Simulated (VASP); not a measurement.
```xyz
2
Lattice="3.2337 0.0000 0.0000 -1.6169 2.8005 0.0000 0.0000 0.0000 3.1807" Properties=species:S:1:pos:R:3 pbc="T T T"
Mo     0.0000     0.0000     0.0000
P      0.0000     1.8670     1.5903
```

Calculation: r2SCAN meta-GGA, VASP's PBE PAW potentials (set 64) (plane waves; VASP 6.6.1). Run with 400 eV cut-off, 12×12×10 Γ-centred mesh, first-order Methfessel-Paxton smearing of 0.10 eV, potentials Mo_sv P.

Q: Estimate the energy per atom (σ→0), band gap (on the k-mesh) with the smallest direct gap where there is one.

A: 
| Item | Result |
|---|---|
| band gap (on the k-mesh) | none (metal, semimetal or under 0.01 eV) |
| energy per atom (σ→0) | -18.229 eV/atom |

Total energies compare only between runs with the same potentials, cut-off and functional.

The structure comes from a computed database's MoP entry (P-6m2); how it stands against other phases isn't given here. It was relaxed first. The start is the result of an earlier pass. The electron count is odd and the run is not spin-polarised, which forces a metal.
